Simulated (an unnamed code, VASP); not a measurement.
# AlCl3: VASP beside the unnamed code

One calculation is typed for both programs; each brings its own data sets. How far apart do they land? The cell is taken from a series of runs on this material, whose earlier steps may have relaxed, scaled, displaced or heated it; both programs get it as it stands.

Calculated with the unnamed code; plane waves, with VASP 6.6.1 beside it; HSE06 with D3(BJ).

### Step 1. Set-up

The cell holds 4 atoms: 1 Al and 3 Cl. Cell: a = 14.000 Å, b = 14.300 Å, c = 14.600 Å, α = 90.0°, β = 90.0°, γ = 90.0°. As first built, before any earlier steps moved the atoms or strained the cell (in the runner's words): one molecule of AlCl3 in a box of 14 x 14.3 x 14.6 A, bonds from typed starting values. Vacuum lies along a, b and c.

Coordinates:

```cif
data_structure
_symmetry_space_group_name_H-M 'P 1'
_symmetry_Int_Tables_number 1
_cell_length_a 14.0000
_cell_length_b 14.3000
_cell_length_c 14.6000
_cell_angle_alpha 90.000
_cell_angle_beta 90.000
_cell_angle_gamma 90.000
_cell_volume 2922.92
loop_
_atom_site_label
_atom_site_type_symbol
_atom_site_fract_x
_atom_site_fract_y
_atom_site_fract_z
_atom_site_occupancy
Al1 Al 0.50074 0.50032 0.53388 1
Cl2 Cl 0.50084 0.50079 0.39139 1
Cl3 Cl 0.62935 0.49857 0.60521 1
Cl4 Cl 0.37200 0.50164 0.60503 1
```

### Step 2. VASP: single point, HSE06 with D3(BJ)

With cell and atoms fixed, the geometry can't cause a difference; cores, projectors, grids and the points listed under the comparison can.

Lines of VASP's logs that name or quote its potential files are left out.

The run reads the wave functions of an earlier VASP run, which isn't shown here.

Input file INCAR:

```
SYSTEM = AlCl3
PREC = Accurate
ENCUT = 540
EDIFF = 1E-06
NELM = 100
ISMEAR = -1
SIGMA = 0.01
LREAL = .FALSE.
ALGO = Normal
LHFCALC = .TRUE.
AEXX = 0.25
GGA = PE
HFSCREEN = 0.208
IVDW = 12
VDW_S6 = 1
VDW_S8 = 2.31
VDW_A1 = 0.383
VDW_A2 = 5.685
LASPH = .TRUE.
NBANDS = 18
PRECFOCK = Fast
LORBIT = 11
LWAVE = .FALSE.
LCHARG = .FALSE.
ISIF = 2
```

Input file POSCAR:

```
AlCl3
1.0
   14.0000000000      0.0000000000      0.0000000000
    0.0000000000     14.3000000000      0.0000000000
    0.0000000000      0.0000000000     14.6000000000
Al Cl
1 3
Direct
    0.5007400000      0.5003200000      0.5338800000
    0.5008400000      0.5007900000      0.3913900000
    0.6293500000      0.4985700000      0.6052100000
    0.3720000000      0.5016400000      0.6050300000
```

Input file KPOINTS:

```
Automatic mesh
0
Gamma
1 1 1
0 0 0
```

The projector-augmented-wave data sets are Al and Cl_h (PBE family, release 64).

Launch:

```sh
$ export OMP_NUM_THREADS=3
$ mpirun -np 1 vasp_gam
```

Numbers of over 12 decimals in the logs are rounded to 6 here.

What it wrote:

```text
[banner, memory and clock lines left out]
running    1 mpi-ranks, on    1 nodes
 distrk:  each k-point on    1 cores,    1 groups
 distr:  one band on    1 cores,    1 groups
 Offloading initialized ...    1 GPUs detected
 POSCAR found type information on POSCAR AlCl
 POSCAR found :  2 types and       4 ions
 LDA part: xc-table for (Slater+PW92), standard interpolation
 found WAVECAR, reading the header
 POSCAR, INCAR and KPOINTS ok, starting setup
 FFT: planning ... GRIDC
 FFT: planning ... GRID_SOFT
 FFT: planning ... GRID
 reading WAVECAR
 the WAVECAR file was read successfully
 initial charge from wavefunction
 entering main loop
       N       E                     dE             d eps       ncg     rms          rms(c)
DAV:   1    -0.177881839690E+02   -0.17788E+02   -0.64519E-01    56   0.516E+00    0.860E+00
DAV:   2    -0.177913478904E+02   -0.31639E-02   -0.20734E-02    48   0.779E-01    0.566E+00
DAV:   3    -0.177893068740E+02    0.20410E-02   -0.23087E-03    56   0.274E-01    0.346E+00
DAV:   4    -0.177887989460E+02    0.50793E-03   -0.65514E-04    48   0.137E-01    0.211E+00
DAV:   5    -0.177886375572E+02    0.16139E-03   -0.83286E-05    48   0.594E-02    0.125E+00
DAV:   6    -0.177885787425E+02    0.58815E-04   -0.18639E-05    48   0.309E-02    0.740E-01
DAV:   7    -0.177885652338E+02    0.13509E-04   -0.10070E-05    48   0.214E-02    0.428E-01
DAV:   8    -0.177885685603E+02   -0.33265E-05   -0.32517E-06    46   0.117E-02    0.244E-01
DAV:   9    -0.177885783490E+02   -0.97887E-05   -0.10820E-06    38   0.662E-03    0.143E-01
DAV:  10    -0.177885906264E+02   -0.12277E-04   -0.80333E-07    36   0.533E-03    0.809E-02
DAV:  11    -0.177886036366E+02   -0.13010E-04   -0.39667E-07    44   0.361E-03    0.461E-02
DAV:  12    -0.177886164652E+02   -0.12829E-04   -0.26817E-07    44   0.283E-03    0.257E-02
DAV:  13    -0.177886287012E+02   -0.12236E-04   -0.17425E-07    44   0.214E-03    0.142E-02
DAV:  14    -0.177886401517E+02   -0.11451E-04   -0.13485E-07    36   0.177E-03    0.747E-03
[...]
DAV:  36    -0.177887501666E+02   -0.17686E-05   -0.25781E-09    38   0.184E-04    0.175E-04
DAV:  37    -0.177887517898E+02   -0.16233E-05   -0.22951E-09    38   0.172E-04    0.163E-04
DAV:  38    -0.177887532783E+02   -0.14885E-05   -0.20024E-09    38   0.162E-04    0.152E-04
DAV:  39    -0.177887546424E+02   -0.13641E-05   -0.17898E-09    38   0.152E-04    0.142E-04
DAV:  40    -0.177887558925E+02   -0.12500E-05   -0.15620E-09    38   0.143E-04    0.133E-04
DAV:  41    -0.177887570332E+02   -0.11408E-05   -0.14034E-09    38   0.134E-04    0.124E-04
DAV:  42    -0.177887580760E+02   -0.10428E-05   -0.12201E-09    38   0.127E-04    0.116E-04
DAV:  43    -0.177887590301E+02   -0.95411E-06   -0.11083E-09    38   0.119E-04
   1 F= -.17898802E+02 E0= -.17898802E+02  d E =-.591593E-11
```

OUTCAR, selected parts (step 2):

```text
ion  position               nearest neighbor table
   1  0.501  0.500  0.534-   3 2.08   2 2.08   4 2.08
   2  0.501  0.501  0.391-   1 2.08
   3  0.629  0.499  0.605-   1 2.08
   4  0.372  0.502  0.605-   1 2.08

  LATTYP: Found a simple orthorhombic cell.
 ALAT       =    14.0000000000
 B/A-ratio  =     1.0214285714
 C/A-ratio  =     1.0428571429

 Subroutine GETGRP returns: Found  1 space group operations
 (whereof  1 operations were pure point group operations)

The static configuration has the point symmetry C_1 .

 Found      1 irreducible k-points:

   k-points           NKPTS =      1   k-points in BZ     NKDIM =      1   number of bands    NBANDS=     18

   dimension x,y,z NGX =   108 NGY =  108 NGZ =  112
   dimension x,y,z NGXF=   216 NGYF=  216 NGZF=  224

   ENCUT  =  540.0 eV  39.69 Ry    6.30 a.u.  26.53 27.10 27.66*2*pi/ulx,y,z

   NELECT =      24.0000    total number of electrons

 k-points in reciprocal lattice and weights: Automatic mesh
   0.00000000  0.00000000  0.00000000       1.000

  exchange ACFDT corr.  =         0.00000000  see jH, gK, PRB 81, 115126

 average (electrostatic) potential at core
       1 -82.6601       2-150.7076       3-150.7082       4-150.7074

 E-fermi :  -8.4641

 k-point     1 :       0.0000    0.0000    0.0000
  band No.  band energies     occupation
    ...
      8      -9.3183      2.00000
      9      -9.3180      2.00000
     10      -9.1686      2.00000
     11      -9.1679      2.00000
     12      -8.7162      2.00000
     13      -1.6439      0.00000
     14      -1.3215      0.00000
     15       0.1473      0.00000
     16       0.4926      0.00000
     17       0.5408      0.00000
    ...

 Edisp (eV)   -0.11004

  Total      -0.95047    -0.01334    -0.97123     0.01092     0.00297     0.00222
  in kB      -0.52099    -0.00731    -0.53237     0.00598     0.00163     0.00122
  external pressure =       -0.35 kB  Pullay stress =        0.00 kB

  energy-cutoff  :      540.00
  volume of cell :     2922.92
      direct lattice vectors                 reciprocal lattice vectors
    14.000000000  0.000000000  0.000000000     0.071428571  0.000000000  0.000000000
     0.000000000 14.300000000  0.000000000     0.000000000  0.069930070  0.000000000
     0.000000000  0.000000000 14.600000000     0.000000000  0.000000000  0.068493151

 POSITION                                       TOTAL-FORCE (eV/Angst)
 -----------------------------------------------------------------------------------
      7.01036      7.15458      7.79465        -0.002647      0.000834     -0.001388
      7.01176      7.16130      5.71429        -0.000214     -0.001866      0.303730
      8.81090      7.12955      8.83607        -0.259502      0.004618     -0.150679
      5.20800      7.17345      8.83344         0.262362     -0.003585     -0.151663
 -----------------------------------------------------------------------------------
    total drift:                               -0.001026     -0.000441     -0.000186

  FREE ENERGIE OF THE ION-ELECTRON SYSTEM (eV)
  ---------------------------------------------------
  free  energy   TOTEN  =       -17.8988019690 eV

  energy  without entropy=      -17.8988019690  energy(sigma->0) =      -17.89880197

 total charge
# of ion       s       p       d       tot
------------------------------------------
    1        0.428   0.383   0.000   0.811
    2        1.125   2.231   0.000   3.356
    3        1.125   2.231   0.000   3.356
    4        1.125   2.231   0.000   3.356
--------------------------------------------------
tot          3.804   7.076   0.000  10.880
```

### Step 3. The unnamed code: single point, HSE06 with D3(BJ)

The unnamed code runs on its default PAW (the set named soft_2) files.

The same cell, functional, mesh and smearing now go to the unnamed code, which takes its cutoff from its data sets.

Input file input.yaml:

```yaml
crystal:
  lattice:
    - [14.0, 0.0, 0.0]
    - [0.0, 14.3, 0.0]
    - [0.0, 0.0, 14.6]
  atoms:
    - { symbol: Al, position: [0.50074, 0.50032, 0.53388] }
    - { symbol: Cl, position: [0.50084, 0.50079, 0.39139] }
    - { symbol: Cl, position: [0.62935, 0.49857, 0.60521] }
    - { symbol: Cl, position: [0.372, 0.50164, 0.60503] }
kpoints:
  mp_grid: { grid: [1, 1, 1] }
hamiltonian:
  xc: hse06
  dispersion: d3bj
scf:
  occupations: { method: fermi_dirac, width: 0.01 }
output:
  forces: true
```

Launch:

```sh
$ dft run input.yaml --threads 5 --pin off --max-ram 81920MiB --backend cuda --events-out ev --progress --plain --runs-dir out
```

What it wrote:

```text
Engine: dft, x86_64-unknown-linux-gnu
Pseudopotentials: kind: paw
Pseudopotential: Al, paw, valence charge 3, recommended cutoff 420 eV (normal), Al.paw
Pseudopotential: Cl, paw, valence charge 7, recommended cutoff 420 eV (normal), Cl.paw
Functional definition: HSE06
  parameter a = 0.25
  parameter omega = 0.11/bohr
  exchange = pbe_x - a*pbe_x_sr(omega) + a*exact_x_sr(omega)
  correlation = pbe_c
device memory: the entry about to start is reckoned to put 2.5 GiB on a device that reports 24.8 GiB free
GPU FFT provider: cuFFT
GPU libraries: cuBLAS 13.8.2, cuFFT 12.4.0, cuSOLVER 12.3.4
Crystal: 4 atoms, lattice volume = 2922.920 Å³
Basis set: ecut = 420 eV, 57165 PW (Γ), exchange–correlation on 192×192×200 points (8 copies of the dense FFT grid, shifted against one another)
Bands: 16, of which v1, the nominal top of the filled ones, is band 12 counted from 1 (11 counted from 0)
Symmetry: 1 space group operations
Space group: P1 (ITA 1), of the structure as read, at distance tolerance 1.4e-4 Å
k-points: 1
Non-local potential: Al, projectors of the file, l = 0: 2, l = 1: 2, l = 2: 1
Non-local potential: Cl, projectors of the file, l = 0: 2, l = 1: 2, l = 2: 2
PAW form: soft (Blöchl's): semilocal exchange-correlation on the pseudo side does not see the compensation charge
PAW frozen core: Al, regenerated for the run's functional, and the local potential with it (the file was generated under x = pbe(κ = 0.804, μ = 0.219515), c = pbe(β = 0.066725))
PAW frozen core: Cl, regenerated for the run's functional, and the local potential with it (the file was generated under x = pbe(κ = 0.804, μ = 0.219515), c = pbe(β = 0.066725))
PAW one-centre angular grid: Al, 110 points (default); XC on 64 Gauss nodes
PAW one-centre angular grid: Cl, 110 points (default); XC on 64 Gauss nodes
Initial density: superposition of atomic densities (neutral atoms: chi_scale 0, normalization atom), corrected by the library's trained network
Initial wavefunctions: pseudopotential atomic-orbital guess
GPU buffer pool allocated for 921600 grid points (all kernels)
GPU transforms: local potential and band sums: pruned to the plane-wave sphere, on 96×96×100
Functional: x = pbe(κ = 0.804, μ = 0.219515), c = pbe(β = 0.066725), warm-up for x = pbe(κ = 0.804, μ = 0.219515) + 0.25 (exact − pbe) at short range (hse, ω = 0.207870 Å⁻¹), c = pbe(β = 0.066725); HSE06 as pw.x's `hse` composes it (authors' and Libxc's form: `xc: wpbeh`)
SCF iter   1: F=—  HF=-3781.474472 eV  |F-HF|=—  |Δ(HF+E_count)|=         —  Δρ=4.00e-4  dr2=1.58e-2  ethr=1.77e-3  ⟨swp⟩=13.0  Hψ=91  notcnv=0
preconditioner: auto → none  [insulator: Δε(μ)=5.606 eV  Ē_g=8.052 eV  σ=0.010 eV  W_gap=1.00  n_scr=80 (ndim 8)  ℏωp=2.9 eV  f_vac=0.914  D(μ)=0.00/eV (n_scr^D=0)]
SCF iter   2: F=-3781.470286 eV  HF=-3781.470998 eV  |F-HF|=7.11e-4  |Δ(HF+E_count)|=   3.47e-3  Δρ=2.21e-4  dr2=2.69e-3  ethr=6.57e-5  ⟨swp⟩=7.0  Hψ=58  notcnv=0  defer=2
SCF 1 stopped early in 2 iterations: F = -3781.470286 eV  dr2 = 2.69e-3
  greatest PAW one-centre occupation: 0.910 electrons in one spin orbital (limit 2), on the Cl atom at site 3 (counted from 0), in its partial waves of l = 0
device memory: the entry about to start is reckoned to put 4.0 GiB on a device that reports 24.7 GiB free
GPU FFT provider: cuFFT
GPU libraries: cuBLAS 13.8.2, cuFFT 12.4.0, cuSOLVER 12.3.4
Initial density: handed on by an earlier stage of this run
Initial wavefunctions: those handed on with the density
GPU buffer pool allocated for 921600 grid points (all kernels)
GPU transforms: local potential and band sums: pruned to the plane-wave sphere, on 96×96×100
Functional: x = pbe(κ = 0.804, μ = 0.219515) + 0.25 (exact − pbe) at short range (hse, ω = 0.207870 Å⁻¹), c = pbe(β = 0.066725); HSE06 as pw.x's `hse` composes it (authors' and Libxc's form: `xc: wpbeh`)
Exchange kernel: α = 0.2500, screened, ω = 0.2079 Å⁻¹, Wigner–Seitz truncation, v(0) = 1020.6260 eV·Å³, q-mesh 1×1×1, nearest image of the exchange supercell L = 14.00 Å, pair-density grid 60×60×60, without the augmentation charges, whose exchange is taken in its separable form (sized by the pseudopotential files, 96×96×100 at the most)
Frozen-core exchange: fock
SCF iter   1: F=—  HF=-3784.015340 eV  |F-HF|=—  |Δ(HF+E_count)|=         —  Δρ=6.62e-4  dr2=1.42e-2  ethr=1.12e-4  ⟨swp⟩=15.0  Hψ=77  notcnv=0
preconditioner: auto → none  [insulator: Δε(μ)=7.083 eV  Ē_g=9.364 eV  σ=0.010 eV  W_gap=1.00  n_scr=80 (ndim 8)  ℏωp=2.9 eV  f_vac=0.914  D(μ)=0.00/eV (n_scr^D=0)]
SCF iter   2: F=—  HF=-3784.011504 eV  |F-HF|=—  |Δ(HF+E_count)|=   3.84e-3  Δρ=2.95e-4  dr2=2.32e-3  ethr=5.36e-5  ⟨swp⟩=5.0  Hψ=40  notcnv=0  defer=2
SCF iter   3: F=—  HF=-3784.015780 eV  |F-HF|=—  |Δ(HF+E_count)|=   4.28e-3  Δρ=1.14e-4  dr2=6.36e-4  ethr=7.53e-6  ⟨swp⟩=6.0  Hψ=50  notcnv=0  defer=2
iter 4 solved again at ethr=6.75e-8 eV; its pass at ethr=2.48e-6 eV (dr2=1.62e-5 eV) is discarded
SCF iter   4: F=—  HF=-3784.015718 eV  |F-HF|=—  |Δ(HF+E_count)|=   6.15e-5  Δρ=1.99e-5  dr2=2.22e-5  ethr=6.75e-8  ⟨swp⟩=5.0  Hψ=89  notcnv=0  defer=2
SCF iter   5: F=—  HF=-3784.015762 eV  |F-HF|=—  |Δ(HF+E_count)|=   4.39e-5  Δρ=1.51e-5  dr2=7.60e-6  ethr=6.75e-8  ⟨swp⟩=6.0  Hψ=51  notcnv=0  defer=2
SCF iter   6: F=-3784.015760 eV  HF=-3784.015760 eV  |F-HF|=1.08e-7  |Δ(HF+E_count)|=   1.96e-6  Δρ=2.35e-6  dr2=5.49e-7  ethr=3.03e-8  ⟨swp⟩=5.0  Hψ=41  notcnv=0  defer=2
SCF 2 stopped early in 6 iterations: F = -3784.015760 eV  dr2 = 5.49e-7
  Residual-converged pass: ⟨swp⟩=4.0  Hψ=48  notcnv=0  max |occ|·‖R‖ = 3.4e-6 eV (tolerance 6.7e-6 eV)  dr2=5.13e-7  dr2_onsite=3.76e-9  max |Δocc| = 0.0e0
  greatest PAW one-centre occupation: 0.918 electrons in one spin orbital (limit 2), on the Cl atom at site 2 (counted from 0), in its partial waves of l = 0
hybrid outer 1: dexx = +4.677e-3 eV, tail = 3.26e-6 eV
GPU FFT provider: cuFFT
GPU libraries: cuBLAS 13.8.2, cuFFT 12.4.0, cuSOLVER 12.3.4
GPU buffer pool allocated for 921600 grid points (all kernels)
GPU transforms: local potential and band sums: pruned to the plane-wave sphere, on 96×96×100
Exchange kernel: α = 0.2500, screened, ω = 0.2079 Å⁻¹, Wigner–Seitz truncation, v(0) = 1020.6260 eV·Å³, q-mesh 1×1×1, nearest image of the exchange supercell L = 14.00 Å, pair-density grid 60×60×60, without the augmentation charges, whose exchange is taken in its separable form (sized by the pseudopotential files, 96×96×100 at the most)
Frozen-core exchange: fock
SCF iter   1: F=—  HF=-3784.015761 eV  |F-HF|=—  |Δ(HF+E_count)|=         —  Δρ=2.78e-6  dr2=2.98e-7  ethr=6.79e-8  ⟨swp⟩=14.0  Hψ=61  notcnv=0
preconditioner: auto → none  [insulator: Δε(μ)=7.056 eV  Ē_g=9.334 eV  σ=0.010 eV  W_gap=1.00  n_scr=80 (ndim 8)  ℏωp=2.9 eV  f_vac=0.916  D(μ)=0.00/eV (n_scr^D=0)]
SCF iter   2: F=—  HF=-3784.015761 eV  |F-HF|=—  |Δ(HF+E_count)|=   1.10e-7  Δρ=1.27e-6  dr2=2.61e-8  ethr=1.03e-9  ⟨swp⟩=3.0  Hψ=32  notcnv=0
SCF iter   3: F=—  HF=-3784.015761 eV  |F-HF|=—  |Δ(HF+E_count)|=   1.29e-7  Δρ=6.38e-7  dr2=2.27e-8  ethr=9.82e-11  ⟨swp⟩=6.0  Hψ=52  notcnv=0  defer=2
SCF iter   4: F=-3784.015761 eV  HF=-3784.015761 eV  |F-HF|=1.27e-9  |Δ(HF+E_count)|=   6.68e-9  Δρ=1.92e-7  dr2=1.67e-9  ethr=9.09e-11  ⟨swp⟩=5.0  Hψ=45  notcnv=0  defer=2
SCF 3 converged in 4 iterations: F = -3784.015761 eV  dr2 = 1.67e-9
  Residual-converged pass: ⟨swp⟩=3.0  Hψ=40  notcnv=0  max |occ|·‖R‖ = 6.0e-7 eV (tolerance 6.3e-7 eV)  dr2=1.67e-9  dr2_onsite=3.83e-11  max |Δocc| = 0.0e0
hybrid outer 2: dexx = +2.834e-8 eV, tail = 3.83e-9 eV, Δε = 5.79e-4 eV (about 2.37e-5 eV left of the loop's levels), ΔF = 6.85e-3 eV/Å (tail 6.21e-4)
hybrid SCF converged: 2 outer / 10 inner (+2 warm-up), last move |dexx| = 2.83e-8 eV, tail = 3.83e-9 eV
Stability not checked: this state was not tested for a lower state beside it, because the functional holds exact exchange (a hybrid, or Hartree-Fock), whose exchange loop this test does not read (fock_operator; see scf.lower_state_search)
Free energy (F): -3784.015761 eV
Frozen-core exchange: fock
Harris-Foulkes:  -3784.015761 eV  (|F-HF|=1.27e-9)
Internal energy: -3784.015761 eV  (E = F + TS)
E sigma→0 (E₀):  -3784.015761 eV
Fermi energy:    -5.167210 eV
--- Per-component energies (eV) ---
  E_band       = -314.265551
  E_kinetic    = 504.265236
  E_local      = -3105.721682  (includes V_loc(G=0)·N_el)
  E_nonlocal   = 94.738331
  E_hartree    = 1305.901487
  E_xc         = -289.108474
  E_vxc        = -313.671347  (∫ρ·V_xc dr)
  E_exx        = -49.446721  (= α·E_x^exact, valence–valence)
  E_paw        = -2468.374645  (= ΣΔE_a)
  E_vpaw       = -6.785908  (= ΣTr[D̂ρ^β])
  E_aug_tail   = 0.000268  (compensation charges beyond the density's cutoff)
  E_ewald      = 224.218785
  E_disp       = -0.110048  (pairwise vdW)
  E_core_change = -0.378298  (= ΣΔE_core)
  E_smearing   = -0.000000  (= −TS)
  E_closure    = 0.000000  (closes the sum)
  Σ components = -3784.015761   (vs F -3784.015761, Δ=0.00e0)
--- Forces (eV/Å), atoms counted from 1 ---
  atom   1  Al    -0.00292538     0.00070733    -0.00134919
  atom   2  Cl     0.00001526    -0.00108348     0.27274392
  atom   3  Cl    -0.23355712     0.00303476    -0.13523381
  atom   4  Cl     0.23645508    -0.00267239    -0.13619508
  max |Σ_I F_I| component: 3.42e-5 eV/Å
--- Band table (eV) ---
  k-point 0: bands = [... 8 lower, -9.3036, -9.1517, -9.1511, -8.6950, -1.6395]
  guard bands above this table: 3 of the run's 16 bands. The solve was not asked for them (output.publish_guard_bands: true or output.eigenvalues: true publishes all)
```

Elapsed: 5.5 s, on 1 × NVIDIA H100 80GB HBM3 with 5 threads of AMD EPYC 7R13 (Zen 3), shared host; peak memory 1.7 GiB.

### Step 4. Differences

Known differences besides the potentials themselves: exact exchange at q = 0 is treated differently, which shows on coarse meshes; VASP keeps PBE cores, the unnamed code makes them for the functional; the cutoff is 420 eV in the unnamed code and 540 eV in VASP; VASP takes a coarser grid for exact exchange (PRECFOCK = Fast). Total energies have different zeros and are not compared.

Compared:

| quantity | unnamed code | VASP | difference |
| --- | --- | --- | --- |
| gap on the k mesh (eV) | 7.055 | 7.072 | -0.017 |

Forces (eV/Å; atoms numbered as in POSCAR):

| atom | unnamed code x, y, z | VASP x, y, z |
| --- | --- | --- |
| Al1 | -0.003, 0.001, -0.001 | -0.003, 0.001, -0.001 |
| Cl2 | 0.000, -0.001, 0.273 | 0.000, -0.002, 0.304 |
| Cl3 | -0.234, 0.003, -0.135 | -0.260, 0.005, -0.151 |
| Cl4 | 0.236, -0.003, -0.136 | 0.262, -0.004, -0.152 |

The forces differ by 15 meV/Å r.m.s., which is 10.1 % of the r.m.s. force of 0.151 eV/Å (both taken over all components).

### Step 5. Outcome

- r.m.s. force difference (single point, HSE06 with D3(BJ)): 15 meV/Å

In words: The r.m.s. force difference is 15 meV/Å (single point, HSE06 with D3(BJ)), beyond the 12 meV/Å picked in this series as the mark of a large difference. What causes the difference of the single point, HSE06 with D3(BJ) pair stays open here. How closely two codes agree says nothing of how well the functional describes the real material.

[Lines on the potential files, build, host, timing and source positions are cut from VASP's logs without a mark.]

[Logs are printed without paths, hosts, clocks, repeated set-up lines and the standing remarks that a program may print on its own settings, such as how far it seeks lower states.]

[Hosts, paths, dates, database ids (printed as entryN), source tags and the programs' standing remarks are cut or masked in the printed files.]

[VASP runs that did not converge can be left out without a line of their own.]
